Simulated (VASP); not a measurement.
Consider the following.

```
CELL_PARAMETERS angstrom
      2.08571    -6.01490     0.00000
      2.08571     6.01490     0.00000
      0.00000     0.00000     4.17131
ATOMIC_POSITIONS crystal
  Sn 0.87178 0.12822 0.75000
  Sn 0.12822 0.87178 0.25000
  S  0.65387 0.34613 0.75000
  S  0.34613 0.65387 0.25000
```

Level of theory: PBEsol GGA, VASP's PBE PAW potentials (set 64) (plane waves; VASP). Run with 300 eV cut-off, 6×6×6 Γ-centred mesh, Fermi-Dirac smearing of 0.050 eV, potentials Sn_d S.

At this cut-off the stress carries a Pulay error, which pulls relaxed volumes low.

Task: Give the stress tensor in GPa (positive for a compressed cell).

Result: 
```
-5.06   0.00   0.00
 0.00  -4.58   0.00
 0.00   0.00  -4.99
```
The pressure is its mean diagonal, -4.87 GPa.

The structure comes from a computed database's SnS entry; how it stands against other phases isn't given here. The cell was not relaxed at this level.
